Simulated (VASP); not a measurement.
Computed with PBE GGA, VASP's PBE PAW potentials (set 64) (plane waves; VASP 6.6.1).

A VASP calculation is set up with these files.

INCAR:
```
# general
SYSTEM  = Ag16CO
PREC    = Normal
ENCUT   = 400   # plane-wave cut-off (eV)
LREAL   = .FALSE.   # projection in real space or not
LASPH   = .TRUE.   # aspherical one-centre terms

# electronic loop
EDIFF   = 1E-6   # SCF stop (eV)
NELM    = 100   # most electronic steps
NELMIN  = 4
ALGO    = Normal   # blocked Davidson
LMAXMIX = 4

# smearing
ISMEAR  = 1
SIGMA   = 0.1

# functional
GGA     = PE   # PBE

# output
LWAVE   = .FALSE.
LCHARG  = .FALSE.
LORBIT  = 11   # lm-projected
LVHAR   = .TRUE.

# other
LDIPOL  = .TRUE.
IDIPOL  = 3
DIPOL   = 0.5 0.5 0.5
```

**KPOINTS**
```
Automatic mesh
0
Gamma
  5 5 1
0 0 0
```

**POSCAR**
```
Ag16CO
1
    5.8654118046     0.0000000000     0.0000000000
    2.9327064093     5.0795965220     0.0000000000
    0.0000000000     0.0000000000    21.3803622160
Ag C O
16 1 1
Direct
  0.0000000000   0.0000000000   0.3314276407
  0.4999851088   0.0000297825   0.3328514991
  0.0000297825   0.4999851088   0.3328514991
  0.4999851088   0.4999851088   0.3328514991
  0.1656205717   0.1656205717   0.4435045667
  0.6687598566   0.1656205717   0.4435045667
  0.1656205717   0.6687598566   0.4435045667
  0.6666670000   0.6666670000   0.4442500075
  0.8326510197   0.3346969607   0.5544040955
  0.3333330000   0.3333330000   0.5520626389
  0.8326510197   0.8326510197   0.5544040955
  0.3346969607   0.8326510197   0.5544040955
  0.0000000000   0.0000000000   0.6633829157
  0.5030108420   0.9939783161   0.6662027880
  0.9939783161   0.5030108420   0.6662027880
  0.5030108420   0.5030108420   0.6662027880
  0.3333330000   0.3333330000   0.7400644895
  0.3333330000   0.3333330000   0.7947154597
```

POTCAR, in this order: Ag C O (PBE.64 set). Program: vasp_std. Read from the step before: WAVECAR.

Output of the run:

File OUTCAR:
```
 ion  position               nearest neighbor table
   1  0.000  0.000  0.331-   6 2.93   7 2.93   5 2.93   2 2.93   2 2.93   4 2.93   4 2.93   3 2.93
                             3 2.93
   2  0.500  0.000  0.333-   5 2.91   6 2.91   8 2.92   3 2.93   4 2.93   1 2.93   1 2.93   3 2.93
                             4 2.93
   3  0.000  0.500  0.333-   5 2.91   7 2.91   8 2.92   4 2.93   2 2.93   1 2.93   1 2.93   4 2.93
                             2 2.93
   4  0.500  0.500  0.333-   7 2.91   6 2.91   8 2.92   3 2.93   2 2.93   1 2.93   1 2.93   3 2.93
                             2 2.93
   5  0.166  0.166  0.444-  10 2.88   2 2.91   3 2.91   9 2.91  12 2.91   6 2.91   7 2.91   1 2.93
                             8 2.93   8 2.93   6 2.95   7 2.95
   6  0.669  0.166  0.444-  10 2.88   4 2.91   2 2.91   9 2.91  11 2.91   5 2.91   7 2.91   1 2.93
                             8 2.93   8 2.93   5 2.95   7 2.95
   7  0.166  0.669  0.444-  10 2.88   4 2.91   3 2.91  12 2.91  11 2.91   6 2.91   5 2.91   1 2.93
                             8 2.93   8 2.93   6 2.95   5 2.95
   8  0.667  0.667  0.444-  11 2.90  12 2.90   9 2.90   3 2.92   2 2.92   4 2.92   7 2.93   7 2.93
                             5 2.93   5 2.93   6 2.93   6 2.93
   9  0.833  0.335  0.554-  13 2.88   8 2.90   6 2.91   5 2.91  16 2.92  15 2.92  12 2.92  11 2.92
                            10 2.93  10 2.93  12 2.94  11 2.94
  10  0.333  0.333  0.552-   5 2.88   6 2.88   7 2.88   9 2.93   9 2.93  11 2.93  11 2.93  12 2.93
                            12 2.93  15 2.99  14 2.99  16 2.99
  11  0.833  0.833  0.554-  13 2.88   8 2.90   7 2.91   6 2.91  14 2.92  15 2.92  12 2.92   9 2.92
                            10 2.93  10 2.93  12 2.94   9 2.94
  12  0.335  0.833  0.554-  13 2.88   8 2.90   7 2.91   5 2.91  16 2.92  14 2.92  11 2.92   9 2.92
                            10 2.93  10 2.93  11 2.94   9 2.94
  13  0.000  0.000  0.663-  12 2.88   9 2.88  11 2.88  14 2.93  14 2.93  16 2.93  16 2.93  15 2.93
                            15 2.93
  14  0.503  0.994  0.666-  17 2.34  15 2.88  16 2.88  11 2.92  12 2.92  13 2.93  13 2.93  15 2.99
                            16 2.99  10 2.99
  15  0.994  0.503  0.666-  17 2.34  16 2.88  14 2.88  11 2.92   9 2.92  13 2.93  13 2.93  16 2.99
                            14 2.99  10 2.99
  16  0.503  0.503  0.666-  17 2.34  15 2.88  14 2.88   9 2.92  12 2.92  13 2.93  13 2.93  15 2.99
                            14 2.99  10 2.99
  17  0.333  0.333  0.740-  18 1.17  15 2.34  14 2.34  16 2.34
  18  0.333  0.333  0.795-  17 1.17
  LATTYP: Found a hexagonal cell.
 ALAT       =     5.8654128337
 C/A-ratio  =     3.6451589721
 Subroutine PRICEL returns:
 Original cell was already a primitive cell.
 Subroutine GETGRP returns: Found  6 space group operations
The static configuration has the point symmetry C_3v.
The dynamic configuration has the point symmetry C_3v.
 Subroutine INISYM returns: Found  6 space group operations
 Subroutine IBZKPT returns following result:
 Found      5 irreducible k-points:

 Following reciprocal coordinates:
            Coordinates               Weight
  0.000000  0.000000  0.000000      1.000000
  0.200000  0.000000  0.000000      6.000000
  0.400000 -0.000000  0.000000      6.000000
  0.400000  0.200000  0.000000      6.000000
 -0.400000  0.200000  0.000000      6.000000
   k-points           NKPTS =      5   k-points in BZ     NKDIM =      5   number of bands    NBANDS=    111
   number of dos      NEDOS =    301   number of ions     NIONS =     18
   total plane-waves  NPLWV =  97200
   dimension x,y,z NGX =    30 NGY =   30 NGZ =  108
   dimension x,y,z NGXF=    60 NGYF=   60 NGZF=  216
   ions per type =              16   1   1
   PREC   = normal    normal or accurate (medium, high low for compatibility)
   ISTART =      1    job   : 0-new  1-cont  2-samecut
   ICHARG =      0    charge: 1-file 2-atom 10-const
   ISPIN  =      1    spin polarized calculation?
   LNONCOLLINEAR =      F non collinear calculations
   LSORBIT =      F    spin-orbit coupling
   INIWAV =      1    electr: 0-lowe 1-rand  2-diag
   ENCUT  =  400.0 eV  29.40 Ry    5.42 a.u.   9.57  9.57 34.87*2*pi/ulx,y,z
   NELM   =    100;   NELMIN=  4; NELMDL=  0     # of ELM steps
   EDIFF  = 0.1E-05   stopping-criterion for ELM
   LREAL  =      F    real-space projection
   NLSPLINE    = F    spline interpolate recip. space projectors
   LMAXMIX     =    4 max onsite mixed and CHGCAR
   VOSKOWN=      0    Vosko Wilk Nusair interpolation
   EDIFFG = 0.1E-04   stopping-criterion for IOM
...
```

OSZICAR:
```
       N       E                     dE             d eps       ncg     rms          rms(c)
DAV:   1    -0.555414934232E+02   -0.55541E+02   -0.19883E-05   714   0.223E-02    0.632E-03
DAV:   2    -0.555415352153E+02   -0.41792E-04   -0.49528E-04  1161   0.117E-01    0.256E-02
DAV:   3    -0.555414909305E+02    0.44285E-04   -0.32460E-04  1018   0.961E-02    0.110E-03
DAV:   4    -0.555414908121E+02    0.11838E-06   -0.67438E-07   756   0.228E-03
   1 F= -.55541491E+02 E0= -.55541120E+02  d E =-.111165E-02
```

### OUTCAR
```
------------------------ aborting loop because EDIFF is reached ----------------------------------------
  FORCE on cell =-STRESS in cart. coord.  units (eV):
  Direction    XX          YY          ZZ          XY          YZ          ZX
  --------------------------------------------------------------------------------------
  Total       -3.1942630     -3.1942641     -0.6933522     -0.0000003      0.0000000      0.0000000
  in kB       -8.0341228     -8.0341256     -1.7439006     -0.0000008      0.0000000      0.0000000
  external PRESSURE =      -5.9373830 kB  Pullay stress =       0.0000000 kB
  volume of cell :      637.00
      direct lattice vectors                 reciprocal lattice vectors
     5.865411805  0.000000000  0.000000000     0.170491013 -0.098433032  0.000000000
     2.932706409  5.079596522  0.000000000     0.000000000  0.196866030  0.000000000
     0.000000000  0.000000000 21.380362216     0.000000000  0.000000000  0.046771892
 POSITION                                       TOTAL-FORCE (eV/Angst)
 -----------------------------------------------------------------------------------
      0.00000      0.00000      7.08604         0.000000      0.000000     -0.020665
      2.93271      0.00015      7.11649         0.000000      0.003666     -0.031458
      1.46648      2.53972      7.11649         0.003175     -0.001833     -0.031458
      4.39893      2.53972      7.11649        -0.003175     -0.001833     -0.031458
      1.45715      0.84129      9.48229        -0.005344     -0.003085      0.021610
      4.40827      0.84129      9.48229         0.005344     -0.003085      0.021610
      2.93271      3.39703      9.48229         0.000000      0.006170      0.021610
      5.86542      3.38640      9.49823         0.000000     -0.000000      0.003261
      5.86541      1.70013     11.85336        -0.000000     -0.016348     -0.023687
      2.93270      1.69320     11.80330         0.000000      0.000000      0.010710
      7.32576      4.22953     11.85336         0.014158      0.008174     -0.023687
      4.40506      4.22953     11.85336        -0.014158      0.008174     -0.023687
      0.00000      0.00000     14.18337         0.000000      0.000000      0.010986
      5.86541      5.04901     14.24366         0.000000      0.011859      0.031537
      7.30528      2.55509     14.24366         0.010271     -0.005930      0.031537
      4.42555      2.55509     14.24366        -0.010271     -0.005930      0.031537
      2.93270      1.69320     15.82285        -0.000000      0.000000     -0.114198
      2.93270      1.69320     16.99130        -0.000000     -0.000000      0.115900
 -----------------------------------------------------------------------------------
    total drift:                                0.005757      0.003324      0.015595
  FREE ENERGIE OF THE ION-ELECTRON SYSTEM (eV)
  ---------------------------------------------------
  free  energy   TOTEN  =       -55.5414908121 eV

  energy  without entropy=      -55.5403791595  energy(sigma->0) =      -55.54112026

 total charge

# of ion       s       p       d       tot
------------------------------------------
    1        0.419   0.199   9.179   9.798
    2        0.416   0.206   9.175   9.797
    3        0.416   0.206   9.175   9.797
    4        0.416   0.206   9.175   9.797
    5        0.404   0.274   9.166   9.844
    6        0.404   0.274   9.166   9.844
    7        0.404   0.274   9.166   9.844
    8        0.413   0.269   9.168   9.849
    9        0.411   0.280   9.159   9.850
   10        0.414   0.271   9.163   9.847
   11        0.411   0.280   9.159   9.850
   12        0.411   0.280   9.159   9.850
   13        0.416   0.211   9.189   9.816
   14        0.408   0.258   9.155   9.821
   15        0.408   0.258   9.155   9.821
   16        0.408   0.258   9.155   9.821
   17        0.956   1.512   0.000   2.468
   18        1.644   3.522   0.000   5.166
--------------------------------------------------
tot          9.178   9.035 146.668 164.881
```
(Selected blocks of OUTCAR.)

**OUTCAR**
```
 val. band max:        1.2429932455   @ k =   0.4000   0.2000   0.0000

 cond. band min:       1.3252789409   @ k =   0.0000   0.0000   0.0000


 Fermi energy:         1.2760512983

 k-point     1 :       0.0000    0.0000    0.0000
  band No.  band energies     occupation
      1     -22.8985      2.00000
      2      -8.8189      2.00000
      3      -6.4051      2.00000
      4      -5.9550      2.00000
      5      -5.9547      2.00000
      6      -5.7785      2.00000
      7      -4.9548      2.00000
      8      -4.8091      2.00000
      9      -4.7749      2.00000
     10      -4.7749      2.00000
     11      -4.7129      2.00000
     12      -4.6934      2.00000
     13      -4.6844      2.00000
     14      -4.6844      2.00000
     15      -4.6416      2.00000
     16      -4.6283      2.00000
     17      -4.6283      2.00000
     18      -4.6137      2.00000
     19      -4.5230      2.00000
     20      -4.5229      2.00000
     21      -4.3538      2.00000
     22      -4.3240      2.00000
     23      -4.3147      2.00000
     24      -4.3146      2.00000
     25      -4.0713      2.00000
     26      -4.0713      2.00000
     27      -3.8531      2.00000
     28      -3.5862      2.00000
     29      -3.5862      2.00000
     30      -3.4515      2.00000
     31      -3.4504      2.00000
     32      -3.4504      2.00000
     33      -3.4407      2.00000
     34      -3.4087      2.00000
     35      -3.4087      2.00000
     36      -3.3398      2.00000
     37      -3.3101      2.00000
     38      -3.3101      2.00000
     39      -3.2979      2.00000
     40      -3.2979      2.00000
     41      -3.2965      2.00000
     42      -3.2711      2.00000
     43      -3.2711      2.00000
     44      -3.1074      2.00000
     45      -3.1074      2.00000
     46      -3.0126      2.00000
     47      -2.8825      2.00000
     48      -2.8546      2.00000
     49      -2.8546      2.00000
     50      -2.7878      2.00000
     51      -2.7878      2.00000
...
```

This is a single-point run: the electronic loop converged and the atoms were held fixed. The geometry is not fully relaxed, with forces of up to 0.12 eV/Å left on C and O.

The cell is a thin slab with vacuum, built from Ag (fcc): (111) face, CO adsorbed in the hcp hollow site.
